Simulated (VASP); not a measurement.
SnO2 (rutile) relaxed at rising pressure, in one space group throughout; other phases were not tried. The pressures are those reached. Method: LDA (Ceperley-Alder, Perdew-Zunger), VASP's LDA PAW potentials (set 64) (plane waves; VASP).

```json
[
 {"P (GPa)": "-0.21", "V (Å³/atom)": "11.912", "k-mesh": "5×5×7"},
 {"P (GPa)": "4.96", "V (Å³/atom)": "11.631", "k-mesh": "5×5×7"},
 {"P (GPa)": "9.96", "V (Å³/atom)": "11.392", "k-mesh": "5×5×7"},
 {"P (GPa)": "20.09", "V (Å³/atom)": "10.981", "k-mesh": "5×5×7"},
 {"P (GPa)": "30.11", "V (Å³/atom)": "10.643", "k-mesh": "5×5×7"}
]
```

Task: Fit an equation of state and predict the volume at 45.02 GPa.

Result: Least squares on the third-order Birch-Murnaghan form, P = (3B0/2)(y⁷ − y⁵)[1 + (3/4)(B′ − 4)(y² − 1)] with y = (V0/V)^(1/3), gives V0 = 11.900 Å³/atom, B0 = 206 GPa and B′ = 4.9, and so 10.228 Å³/atom. The run gave 10.222 Å³/atom, -0.1 % from the fit.

Pressures at which the relaxation failed are left out.

The compound is SnO2 in the rutile structure.
